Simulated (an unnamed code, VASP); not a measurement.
# Cross-check of InS between VASP and the unnamed code, part 2 of 2

One calculation is typed for both programs; each brings its own data sets. How far apart do they land? The cell is taken from a series of runs on this material, whose earlier steps may have relaxed, scaled, displaced or heated it; both programs get it as it stands.

VASP 6.6.1 and the unnamed code.

So far: The starting structure; VASP: zone-centre phonons, PBEsol.

## (3) the unnamed code: zone-centre phonons, PBEsol

Level of this step: the unnamed code beside VASP: Kohn-Sham DFT, plane waves, PBEsol (unnamed code).

The unnamed code runs on its PAW soft_1 files.

The same cell, functional and mesh now go to the unnamed code, which takes its cutoff from its data sets.

Contents of input.yaml:

```yaml
crystal:
  lattice:
    - [4.0364112295, 0.0, 0.0]
    - [-2.0182056148, 3.4956346649, 0.0]
    - [0.0, 0.0, 33.7]
  atoms:
    - { symbol: In, position: [0.3333333333, 0.6666666667, 0.3677762027] }
    - { symbol: In, position: [0.3333333333, 0.6666666667, 0.2850427884] }
    - { symbol: S, position: [0.6666666667, 0.3333333333, 0.3996219439] }
    - { symbol: S, position: [0.6666666667, 0.3333333333, 0.2531970472] }
  periodic: [true, true, false]
kpoints:
  mp_grid: { grid: [9, 9, 1] }
hamiltonian:
  xc: pbesol
  pseudopotentials: { kind: paw, paw: { folder: soft_1 }, xc_functional: pbe }
scf:
  occupations: { method: fixed }
output:
  eigenvalues: true
phonons:
  method: dfpt
```

The run is started by

```
$ dft run input.yaml --threads 4 --pin off --max-ram 16384MiB --backend cpu --events-out ev --progress --plain --runs-dir out
```

Numbers of over 12 decimals in the logs are rounded to 6 here.

Output:

```text
Warning: crystal.symmetry: narrowed to the stabiliser of the run's FFT grids — unitary ops 12 → 6. A phonons.method: dfpt run fills in the rows of the dynamical matrix that it does not solve by its symmetry operations, which is exact only for operations that map its FFT grids onto themselves: filled in by any other, the frequencies could depend on the order in which like atoms are typed, or, by more than the grids' own error, on where the crystal sits among the grids' points. Excluded: 6 operations. The run can therefore solve more perturbations, solve them on more k-points, or both, and cost more. [rest of the remark cut]
Engine: dft, aarch64-unknown-linux-gnu
Pseudopotentials: kind: paw
Pseudopotential: In, paw, valence charge 13, recommended cutoff 420 eV (normal), soft_1/In.paw
Pseudopotential: S, paw, valence charge 6, recommended cutoff 420 eV (normal), soft_1/S.paw
Functional definition: PBEsol
  exchange = pbesol_x
  correlation = pbesol_c
Crystal: 4 atoms, lattice volume = 475.501 Å³
Basis set: ecut = 420 eV, 9329 PW (Γ), exchange–correlation on 54×54×480 points (8 copies of the dense FFT grid, shifted against one another)
Bands: 23, of which v1, the nominal top of the filled ones, is band 19 counted from 1 (18 counted from 0)
Symmetry: 12 space group operations
k-points: 25 of 81 (irreducible under 2 space group operations, time reversal used)
Non-local potential: In, projectors of the file, l = 0: 2, l = 1: 2, l = 2: 2, l = 3: 1
Non-local potential: S, projectors of the file, l = 0: 2, l = 1: 2, l = 2: 1
PAW form: soft (Blöchl's): semilocal exchange-correlation on the pseudo side does not see the compensation charge
PAW frozen core: In, regenerated for the run's functional, and the local potential with it (the file was generated under x = pbe(κ = 0.804, μ = 0.219515), c = pbe(β = 0.066725))
PAW frozen core: S, regenerated for the run's functional, and the local potential with it (the file was generated under x = pbe(κ = 0.804, μ = 0.219515), c = pbe(β = 0.066725))
PAW one-centre angular grid: In, 590 points (default); XC on 64 Gauss nodes
PAW one-centre angular grid: S, 110 points (default); XC on 64 Gauss nodes
Initial density: superposition of atomic densities (neutral atoms: chi_scale 0, normalization atom)
Initial wavefunctions: pseudopotential atomic-orbital guess
Functional: x = pbesol(κ = 0.804, μ = 0.123457), c = pbesol(β = 0.046)
SCF iter   1: F=—  HF=-12823.446698 eV  |F-HF|=—  |Δ(HF+E_count)|=         —  Δρ=1.72e-2  dr2=2.84e0  ethr=3.10e-3  ⟨swp⟩=7.2  Hψ=3229  notcnv=0  defer=49
preconditioner: auto → Resta (q_TF=auto, 1.791 Å⁻¹)  ε∞=1.7  [insulator: Δε(μ)=1.372 eV  Ē_g=12.857 eV  n_scr=18 (ndim 8)  ℏωp=10.5 eV  f_vac=0.736  ε∞_Penn≈1.7  vacuum switching on, ρ_ref=1.2e-2 e/Å³]
SCF iter   2: F=—  HF=-12822.762958 eV  |F-HF|=—  |Δ(HF+E_count)|=   6.84e-1  Δρ=8.77e-3  dr2=6.19e-1  ethr=3.10e-3  ⟨swp⟩=5.0  Hψ=1716  notcnv=0  defer=48
SCF iter   3: F=—  HF=-12822.670561 eV  |F-HF|=—  |Δ(HF+E_count)|=   9.24e-2  Δρ=4.29e-3  dr2=1.01e-1  ethr=1.63e-3  ⟨swp⟩=4.8  Hψ=1386  notcnv=0  defer=50
SCF iter   4: F=—  HF=-12822.659894 eV  |F-HF|=—  |Δ(HF+E_count)|=   1.07e-2  Δρ=1.77e-3  dr2=1.50e-2  ethr=2.66e-4  ⟨swp⟩=3.6  Hψ=1168  notcnv=0  defer=50
SCF iter   5: F=—  HF=-12822.658593 eV  |F-HF|=—  |Δ(HF+E_count)|=   1.30e-3  Δρ=3.34e-4  dr2=7.09e-4  ethr=3.93e-5  ⟨swp⟩=2.9  Hψ=1138  notcnv=0  defer=50
SCF iter   6: F=—  HF=-12822.658643 eV  |F-HF|=—  |Δ(HF+E_count)|=   4.98e-5  Δρ=7.59e-5  dr2=2.86e-5  ethr=1.87e-6  ⟨swp⟩=3.0  Hψ=1495  notcnv=0  defer=50
SCF iter   7: F=—  HF=-12822.658647 eV  |F-HF|=—  |Δ(HF+E_count)|=   4.72e-6  Δρ=2.78e-5  dr2=7.43e-6  ethr=7.53e-8  ⟨swp⟩=2.4  Hψ=1188  notcnv=0  defer=50
SCF iter   8: F=—  HF=-12822.658648 eV  |F-HF|=—  |Δ(HF+E_count)|=   3.19e-7  Δρ=5.19e-6  dr2=1.49e-7  ethr=1.95e-8  ⟨swp⟩=3.4  Hψ=1292  notcnv=0  defer=50
SCF iter   9: F=—  HF=-12822.658683 eV  |F-HF|=—  |Δ(HF+E_count)|=   3.54e-5  Δρ=9.45e-7  dr2=4.66e-9  ethr=3.92e-10  ⟨swp⟩=3.5  Hψ=1460  notcnv=0  defer=50
SCF iter  10: F=—  HF=-12822.658683 eV  |F-HF|=—  |Δ(HF+E_count)|=  6.35e-10  Δρ=2.14e-7  dr2=2.44e-10  ethr=1.23e-11  ⟨swp⟩=3.1  Hψ=1346  notcnv=0  defer=50
SCF iter  11: F=-12822.658683 eV  HF=-12822.658683 eV  |F-HF|=3.09e-11  |Δ(HF+E_count)|=  4.00e-11  Δρ=5.51e-8  dr2=2.62e-11  ethr=1.00e-12  ⟨swp⟩=22.2  Hψ=6458  notcnv=0
SCF 1 converged in 11 iterations: F = -12822.658683 eV  dr2 = 2.62e-11
  greatest PAW one-centre occupation: 0.982 electrons in one spin orbital (limit 2), on the In atom at site 1 (counted from 0), in its partial waves of l = 2
DFPT response loops at Γ: preconditioner auto → none (the input reference at scf.mixing.eps_inf says where Resta's filter doesn't serve); β = 0.50; Broyden in place of MSR1
SCF converged after 11 iterations
Free energy (F): -12822.658683 eV
Harris-Foulkes:  -12822.658683 eV  (|F-HF|=3.09e-11)
Internal energy: -12822.658683 eV  (E = F + TS)
E sigma→0 (E₀):  -12822.658683 eV
Fermi energy:    -6.119316 eV
--- Per-component energies (eV) ---
  E_band       = -593.731129
  E_kinetic    = 644.385965
  E_local      = -60811.288397  (includes V_loc(G=0)·N_el)
  E_nonlocal   = 726.548518
  E_hartree    = 29880.816806
  E_xc         = -456.693949
  E_vxc        = -340.834558  (∫ρ·V_xc dr)
  E_paw        = -9460.826980  (= ΣΔE_a)
  E_vpaw       = -574.176706  (= ΣTr[D̂ρ^β])
  E_aug_tail   = 0.000265  (compensation charges beyond the density's cutoff)
  E_ewald      = 26653.803384
  E_core_change = 0.595706  (= ΣΔE_core)
  E_smearing   = -0.000000  (= −TS)
  E_closure    = -0.000000  (closes the sum)
  Σ components = -12822.658683   (vs F -12822.658683, Δ=0.00e0)
--- Band table (eV; the first three rows and the last of 25) ---
  k-point 0: bands = [... 15 lower, -7.3749, -7.2959, -7.2959, -6.2461, -5.0768, -3.6109, -1.3484, -1.3484]
  k-point 1: bands = [... 15 lower, -7.7374, -7.5051, -7.4098, -6.1366, -4.5237, -3.1659, -1.8776, -1.1982]
  k-point 2: bands = [... 15 lower, -8.0095, -7.8058, -7.6756, -6.1592, -3.8251, -3.2016, -1.7717, -1.1598]
  k-point 24: bands = [... 15 lower, -8.6444, -8.6274, -7.7526, -6.5879, -3.0876, -3.0797, -1.9261, -0.9317]
--- Phonons (Γ-DFPT): 8 representative perturbations + reference, on 25 of 81 k-points (Σ response iterations 33) ---
  ASR residual: 1.143e-4 → 0.000e0 eV/Å²; symmetrization residual: 3.729e-5 eV/Å²
  The last average, over the group as it would stand without the narrowing to the FFT grids, took up to 8.127e-6 eV/Å² of the zone centre's force constants
  ASR residual per site (eV/Å²): 3.66e-5 3.40e-5 1.14e-4 1.05e-4
  Γ frequencies (cm⁻¹): 0.00 0.00 0.00 41.99 41.99 131.41 231.32 231.32 233.33 233.33 246.35 256.81
  non-analytic LO–TO correction: not included (Born effective charges unavailable; polar crystals: no LO–TO splitting at Γ)
```

Run time: 83 s. Hardware: 4 threads of Arm Neoverse V1, shared host; peak memory 1.5 GiB.

## (4) Side by side

Known differences besides the potentials themselves: fixed occupations in the unnamed code, narrow Gaussian smearing in VASP; the unnamed code cuts the interaction across the vacuum, VASP repeats the sheet without a dipole correction; the cutoff is 420 eV in the unnamed code and 500 eV in VASP; the unnamed code makes its cores anew for this functional, VASP keeps those of its PBE data sets. Total energies have different zeros and are not compared.

Compared:

| quantity | unnamed code | VASP | difference |
| --- | --- | --- | --- |
| optical mode 1 to 2 (cm⁻¹) | 42.0 | 42.5 | -0.6 |
| optical mode 3 (cm⁻¹) | 131.4 | 131.4 | -0.02 % |
| optical mode 4 to 5 (cm⁻¹) | 231.3 | 230.6 | +0.32 % |
| optical mode 6 to 7 (cm⁻¹) | 233.3 | 232.6 | +0.32 % |
| optical mode 8 (cm⁻¹) | 246.3 | 246.1 | +0.10 % |
| optical mode 9 (cm⁻¹) | 256.8 | 257.5 | -0.27 % |

Modes are paired by rising frequency, not by their patterns, so a pair may set unlike modes beside each other; they are those without the splitting of longitudinal modes. Where the cell holds vacuum, a pressure given here is an average over it and none of the material.

## (5) Summary of results

```yaml
r_m_s_difference_of_the_optical_zone_centre_modes_each_program_s_sorted_by_frequency_zone_centre_phonons_pbesol: 0.61 cm⁻¹
```

The r.m.s. difference of the optical zone-centre modes, each program's sorted by frequency is 0.61 cm⁻¹ (zone-centre phonons, PBEsol). How closely two codes agree says nothing of how well the functional describes the real material.

[Lines on the potential files, build, host, timing and source positions are cut from VASP's logs without a mark.]

[Logs are printed without paths, hosts, clocks, repeated set-up lines and the standing remarks that a program may print on its own settings, such as how far it seeks lower states.]

[Hosts, paths, dates, database ids (printed as entryN), source tags and the programs' standing remarks are cut or masked in the printed files.]

[VASP runs that did not converge can be left out without a line of their own.]
